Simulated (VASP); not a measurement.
Input:

```
CELL_PARAMETERS angstrom
      0.00000     2.67051     2.67051
      2.67051     0.00000     2.67051
      2.67051     2.67051     0.00000
ATOMIC_POSITIONS crystal
  Ge 0.00000 0.00000 0.00000
  Ge 0.25000 0.25000 0.25000
```

All values below come from r2SCAN meta-GGA, VASP's PBE PAW potentials (set 64) (plane waves; VASP). Numerical set-up: 500 eV cut-off, 9×9×9 Γ-centred mesh, Gaussian smearing of 0.050 eV, potentials Ge_d.

Energy and stress use the plane-wave basis of the starting cell. That cell is already compressed, to a pressure of 20.1 GPa.

### Question
The ions, cell shape and volume at an external pressure of 30.0 GPa are relaxed. Predict the relaxed structure.

### Answer

```
CELL_PARAMETERS angstrom
      0.00000     2.61938     2.61938
      2.61938     0.00000     2.61938
      2.61938     2.61938     0.00000
ATOMIC_POSITIONS crystal
  Ge 0.00000 0.00000 0.00000
  Ge 0.25000 0.25000 0.25000
```
Space group Fd-3m (227), at a tolerance of 0.03 Å.

### Question
How do energy and volume change from the first to the last step?

### Answer
The energy (σ→0) changes by +165.6 meV/atom and the volume by -5.6 %, in 4 ionic steps.

The compound is Ge in the diamond structure. This run relaxes it under an external pressure of 30 GPa. Symmetry was kept, so distortions that lower it aren't found. At this pressure the diamond structure is no longer germanium's stable phase: it gives way to denser, metallic ones such as β-tin.
